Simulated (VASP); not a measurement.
Cost and result of VASP (PAW) for the lattice constant a of IrO2 (rutile). Static lattice. The cost counts the five points of the equation of state, each on the mesh and cut-off of its row, so the ratios hold those differences too. With PBE it took about 10 core-minutes. The timings are rough (shared machines, no repeats); factors under 2 mean little.

```tsv
level	k-mesh	cut-off (eV)	lattice constant a (Å)	cost over PBE
LDA	7×7×10	520	4.454	within a factor of 2
PBE	7×7×10	520	4.543	reference
PBEsol	7×7×10	520	4.488	within a factor of 2
r2SCAN	7×7×10	520	[?]	[?]
SCAN	7×7×10	520	[?]	[?]
```

### Question
Fill in the missing entries.

### Answer

- r2SCAN, lattice constant a (Å): 4.509
- r2SCAN, cost over PBE: about 5 times
- SCAN, lattice constant a (Å): 4.483
- SCAN, cost over PBE: about 7 times

Left out are levels that failed, ran on another kind of processor or have no fit band path; at most nine are shown.

The compound is IrO2 in the rutile structure.
